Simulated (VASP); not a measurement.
Calculation: PBE GGA with D3 dispersion (zero damping), VASP's PBE PAW potentials (set 64) (plane waves; VASP).

VASP ran on this input.

### INCAR
```
# general
SYSTEM  = CoAl
PREC    = Accurate
ENCUT   = 520
LREAL   = .FALSE.
LASPH   = .TRUE.
ICHARG  = 11

# electronic loop
EDIFF   = 1E-7
NELM    = 100
ALGO    = Normal
LMAXMIX = 4

# smearing
ISMEAR  = 0
SIGMA   = 0.05

# functional
GGA     = PE
IVDW    = 11

# output
LWAVE   = .FALSE.
LCHARG  = .FALSE.
LORBIT  = 11
```

### KPOINTS
```
k-points along high-symmetry lines
15
Line-mode
Reciprocal
  0.000000   0.000000   0.000000 ! GAMMA
  0.000000   0.500000   0.000000 ! X

  0.000000   0.500000   0.000000 ! X
  0.500000   0.500000   0.000000 ! M

  0.500000   0.500000   0.000000 ! M
  0.000000   0.000000   0.000000 ! GAMMA

  0.000000   0.000000   0.000000 ! GAMMA
  0.500000   0.500000   0.500000 ! R

  0.500000   0.500000   0.500000 ! R
  0.000000   0.500000   0.000000 ! X

  0.500000   0.500000   0.500000 ! R
  0.500000   0.500000   0.000000 ! M
```

### POSCAR
```
CoAl
1
    2.8215099586     0.0000000000     0.0000000000
    0.0000000000     2.8215099586     0.0000000000
    0.0000000000     0.0000000000     2.8215099586
Al Co
1 1
Direct
  0.5000000000   0.5000000000   0.5000000000
  0.0000000000   0.0000000000   0.0000000000
```

POTCAR, in this order: Al Co (PBE.64 set). Program: vasp_std. Read from the step before: CHGCAR.

Output of the run:

**OSZICAR**
```
       N       E                     dE             d eps       ncg     rms          rms(c)
DAV:   1     0.398656389781E+02    0.39866E+02   -0.55530E+03  1816   0.130E+03
DAV:   2    -0.971214984670E+01   -0.49578E+02   -0.46445E+02  1816   0.196E+02
DAV:   3    -0.108813033633E+02   -0.11692E+01   -0.11560E+01  2234   0.398E+01
DAV:   4    -0.108988265729E+02   -0.17523E-01   -0.17518E-01  2336   0.422E+00
DAV:   5    -0.108993318585E+02   -0.50529E-03   -0.50525E-03  2150   0.664E-01
DAV:   6    -0.108993583211E+02   -0.26463E-04   -0.26461E-04  2512   0.120E-01
DAV:   7    -0.108993586362E+02   -0.31508E-06   -0.31539E-06  2124   0.118E-02
DAV:   8    -0.108993586520E+02   -0.15828E-07   -0.15326E-07  1718   0.185E-03
   1 F= -.11557276E+02 E0= -.11556669E+02  d E =-.121528E-02
```

### OUTCAR
```
 val. band max:       11.0696845110   @ k =   0.2857   0.5000   0.0000

 cond. band min:      11.1003536386   @ k =   0.3214   0.5000   0.3214



 k-point     1 :       0.0000    0.0000    0.0000
  band No.  band energies     occupation
      1      -0.2960      2.00000
      2       7.8825      2.00000
      3       7.8825      2.00000
      4      10.0994      2.00000
      5      10.0994      2.00000
      6      10.0994      2.00000
      7      17.1042      0.00000
      8      17.1042      0.00000
      9      17.1042      0.00000
     10      19.8419      0.00000

 k-point     2 :       0.0000    0.0357    0.0000
  band No.  band energies     occupation
      1      -0.2713      2.00000
      2       7.8808      2.00000
      3       7.8896      2.00000
      4      10.0856      2.00000
      5      10.0856      2.00000
      6      10.1009      2.00000
      7      16.8136      0.00000
      8      17.1390      0.00000
      9      17.1390      0.00000
     10      19.8380      0.00000

 k-point     3 :       0.0000    0.0714    0.0000
  band No.  band energies     occupation
      1      -0.1971      2.00000
      2       7.8739      2.00000
      3       7.9106      2.00000
      4      10.0453      2.00000
      5      10.0453      2.00000
      6      10.1052      2.00000
      7      16.1586      0.00000
      8      17.2423      0.00000
      9      17.2423      0.00000
     10      19.8262      0.00000

 k-point     4 :       0.0000    0.1071    0.0000
  band No.  band energies     occupation
      1      -0.0739      2.00000
      2       7.8567      2.00000
      3       7.9446      2.00000
      4       9.9818      2.00000
      5       9.9818      2.00000
      6      10.1120      2.00000
      7      15.3848      0.00000
      8      17.4109      0.00000
      9      17.4109      0.00000
     10      19.8068      0.00000

 k-point     5 :       0.0000    0.1429    0.0000
  band No.  band energies     occupation
...
```

The density is held fixed in this step, so its total energy and stress have no physical meaning.

The compound is CoAl in the CsCl type structure. It was relaxed first. It is a metal: the "val. band max" and "cond. band min" in the OUTCAR are only the highest filled and lowest empty levels among the k-points of the path, and their difference is no band gap. The run is not spin-polarised, so no magnetic state was tried.
